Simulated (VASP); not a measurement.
Calculation: LDA (Ceperley-Alder, Perdew-Zunger), VASP's LDA PAW potentials (set 64) (plane waves; VASP). Each cell was relaxed at this level, without spin-orbit coupling.

Which of these comes out without a gap?
A) NaH, Fm-3m (225)
B) CdO, Fm-3m (225)
C) GaN, P6_3mc (186)
D) MgSe, Fm-3m (225)

B, CdO, Fm-3m (225). The others have gaps of 3.57 eV (NaH, Fm-3m (225)), 2.11 eV (GaN, P6_3mc (186)), 1.71 eV (MgSe, Fm-3m (225)).
